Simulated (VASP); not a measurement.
```xyz
5
Lattice="4.0084 0.0000 0.0000 0.0000 4.0084 0.0000 0.0000 0.0000 4.0084" Properties=species:S:1:pos:R:3 pbc="T T T"
Ba     0.0000     0.0000     0.0000
Ti     2.0042     2.0042     2.0042
O      2.0042     0.0000     2.0042
O      0.0000     2.0042     2.0042
O      2.0042     2.0042     0.0000
```

The numbers are results of r2SCAN meta-GGA, VASP's PBE PAW potentials (set 64) (plane waves; VASP), not measurements. Run with 520 eV cut-off, 6×6×6 Γ-centred mesh, tetrahedra with Blöchl corrections, potentials Ba_sv Ti_sv O.

Question: The job: BaTiO₃ (cubic perovskite), 5 atoms, r2SCAN, static run, 520 eV, 6×6×6 Γ-centred mesh, with bands along six high-symmetry lines (10 k-points each) in the same run. Roughly how much core time does it take on a busy server core?

Answer: About 3 core-minutes (one run on a shared machine, a rough figure). It had 20 irreducible k-points on the mesh besides those on the lines, 24 bands, up to 1755 plane waves and 23 electronic steps.

The compound is BaTiO3 in the cubic perovskite structure, the ideal cubic form; the compound distorts at low or room temperature. It was relaxed first.
